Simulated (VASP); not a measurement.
All values below come from r2SCAN meta-GGA, VASP's PBE PAW potentials (set 64) (plane waves; VASP 6.6.1).

A VASP calculation is set up with these files.

File KPOINTS_OPT:
```
k-points along high-symmetry lines
6
Line-mode
Reciprocal
  0.000000   0.000000   0.000000 ! GAMMA
  0.500000   0.000000   0.000000 ! M

  0.500000   0.000000   0.000000 ! M
  0.333333   0.333333   0.000000 ! K

  0.333333   0.333333   0.000000 ! K
  0.000000   0.000000   0.000000 ! GAMMA

  0.000000   0.000000   0.000000 ! GAMMA
  0.000000   0.000000   0.500000 ! A

  0.000000   0.000000   0.500000 ! A
  0.500000   0.000000   0.500000 ! L

  0.500000   0.000000   0.500000 ! L
  0.333333   0.333333   0.500000 ! H

  0.333333   0.333333   0.500000 ! H
  0.000000   0.000000   0.500000 ! A

  0.500000   0.000000   0.500000 ! L
  0.500000   0.000000   0.000000 ! M

  0.333333   0.333333   0.500000 ! H
  0.333333   0.333333   0.000000 ! K
```

### POSCAR
```
SiO2
1.0
  4.9289871515   0.0000000000   0.0000000000
 -2.4644935758   4.2686282555   0.0000000000
  0.0000000000   0.0000000000   5.4248134933
Si O
3 6
Cart
 -0.1494456277   4.2686282555   4.5206761028
 -1.1575239741   2.0048904127   0.9041373905
  1.3069696017   2.2637378428   2.7124067467
  1.3781989655   1.1419204473   3.8738630956
  3.2509555912   0.6225951383   0.2573243833
  2.7643261712   2.5041126694   2.0655937394
 -1.0862946107   3.1267078082   5.1674891100
  0.2998325949   1.7645155861   1.5509503977
  0.7864620150   3.6460331172   3.3592197539
```

**INCAR**
```
! general
SYSTEM =SiO2
PREC   =Accurate
ENCUT  =520
LREAL  =F
LASPH  =T

! electronic loop
EDIFF  =1E-7
NELM   =100
ALGO   =Normal
LMIXTAU=T

! smearing
ISMEAR =-5

! functional
METAGGA=R2SCAN

! ions
ISIF   =2

! output
LWAVE  =F
LCHARG =F
LORBIT =11
NEDOS  =601
```

File KPOINTS:
```
Automatic mesh
0
Gamma
 6 6 5
```

POTCAR, in this order: Si O (PBE.64 set). Program: vasp_std.

Output of the run:

**OSZICAR**
```
       N       E                     dE             d eps       ncg     rms          rms(c)
DAV:   1     0.286471619784E+03    0.28647E+03   -0.26219E+04  1566   0.156E+03
DAV:   2    -0.926462892422E+02   -0.37912E+03   -0.37010E+03  2071   0.348E+02
DAV:   3    -0.112886839227E+03   -0.20241E+02   -0.20183E+02  1836   0.908E+01
DAV:   4    -0.113137648105E+03   -0.25081E+00   -0.25042E+00  1831   0.110E+01
DAV:   5    -0.113142434108E+03   -0.47860E-02   -0.47845E-02  1791   0.149E+00    0.259E+01
DAV:   6    -0.945356589567E+02    0.18607E+02   -0.26960E+01  1741   0.272E+01    0.146E+01
DAV:   7    -0.874854118043E+02    0.70502E+01   -0.16138E+00  1791   0.109E+01    0.502E+00
DAV:   8    -0.949890341324E+02   -0.75036E+01   -0.33085E+00  1731   0.105E+01    0.311E+00
DAV:   9    -0.893405980683E+02    0.56484E+01   -0.15852E+00  1626   0.791E+00    0.707E-01
DAV:  10    -0.892773892119E+02    0.63209E-01   -0.38610E-01  1596   0.530E+00    0.775E-01
DAV:  11    -0.892304064405E+02    0.46983E-01   -0.90921E-03  1826   0.843E-01    0.630E-01
DAV:  12    -0.894489321755E+02   -0.21853E+00   -0.12652E-01  1591   0.309E+00    0.201E-01
DAV:  13    -0.894188640988E+02    0.30068E-01   -0.15061E-02  1821   0.897E-01    0.210E-01
DAV:  14    -0.894251098765E+02   -0.62458E-02   -0.50328E-03  1756   0.538E-01    0.101E-01
DAV:  15    -0.894298653176E+02   -0.47554E-02   -0.16066E-03  1686   0.439E-01    0.389E-02
DAV:  16    -0.894303853366E+02   -0.52002E-03   -0.19954E-04  1811   0.117E-01    0.371E-02
DAV:  17    -0.894305014594E+02   -0.11612E-03   -0.57519E-05  1806   0.537E-02    0.168E-02
DAV:  18    -0.894306215991E+02   -0.12014E-03   -0.12268E-04  1691   0.105E-01    0.113E-02
DAV:  19    -0.894307111108E+02   -0.89512E-04   -0.29006E-05  1731   0.517E-02    0.884E-03
DAV:  20    -0.894307087553E+02    0.23555E-05   -0.15217E-06  1831   0.107E-02    0.535E-03
DAV:  21    -0.894307106039E+02   -0.18487E-05   -0.47546E-07  1606   0.706E-03    0.237E-03
DAV:  22    -0.894307106693E+02   -0.65309E-07   -0.20424E-07  1183   0.440E-03
   1 F= -.89430711E+02 E0= -.89430711E+02  d E =0.000000E+00
       N       E                     dE             ncg
       N       E                     dE             ncg
```

File OUTCAR:
```
------------------------ aborting loop because EDIFF is reached ----------------------------------------
  FORCE on cell =-STRESS in cart. coord.  units (eV):
  Direction    XX          YY          ZZ          XY          YZ          ZX
  --------------------------------------------------------------------------------------
  Total       -0.0111094     -0.0111094      0.0372702      0.0000000      0.0000000      0.0000000
  in kB       -0.1559449     -0.1559449      0.5231685      0.0000000      0.0000000      0.0000000
  external PRESSURE =       0.0704262 kB  Pullay stress =       0.0000000 kB
  volume of cell :      114.14
      direct lattice vectors                 reciprocal lattice vectors
     4.928987152  0.000000000  0.000000000     0.202881438  0.117133648  0.000000000
    -2.464493576  4.268628256  0.000000000     0.000000000  0.234267296  0.000000000
     0.000000000  0.000000000  5.424813493     0.000000000  0.000000000  0.184338135
 POSITION                                       TOTAL-FORCE (eV/Angst)
 -----------------------------------------------------------------------------------
      2.31505      0.00000      4.52068        -0.014409      0.000000     -0.000000
     -1.15752      2.00489      0.90414         0.007205     -0.012479     -0.000000
      1.30697      2.26374      2.71241         0.007205      0.012479     -0.000000
      1.37820      1.14192      3.87386         0.010670      0.002855      0.009017
      3.25096      0.62260      0.25732        -0.007807      0.007813      0.009017
      2.76433      2.50411      2.06559        -0.002863     -0.010668      0.009017
     -1.08629      3.12671      5.16749         0.010670     -0.002855     -0.009017
      0.29983      1.76452      1.55095        -0.002863      0.010668     -0.009017
      0.78646      3.64603      3.35922        -0.007807     -0.007813     -0.009017
 -----------------------------------------------------------------------------------
    total drift:                               -0.005745      0.002108     -0.000001
  FREE ENERGIE OF THE ION-ELECTRON SYSTEM (eV)
  ---------------------------------------------------
  free  energy   TOTEN  =       -89.4307106693 eV

  energy  without entropy=      -89.4307106693  energy(sigma->0) =      -89.43071067

 total charge

# of ion       s       p       d       tot
------------------------------------------
    1        0.634   1.000   0.000   1.634
    2        0.634   1.000   0.000   1.634
    3        0.634   1.000   0.000   1.634
    4        1.556   3.727   0.000   5.283
    5        1.556   3.727   0.000   5.283
    6        1.556   3.727   0.000   5.283
    7        1.556   3.727   0.000   5.283
    8        1.556   3.727   0.000   5.283
    9        1.556   3.727   0.000   5.283
--------------------------------------------------
tot         11.235  25.365   0.000  36.600
```
(Selected blocks of OUTCAR.)

The structure is alpha-quartz (P3_121), the stable phase of SiO2 at ambient conditions. It was relaxed first.
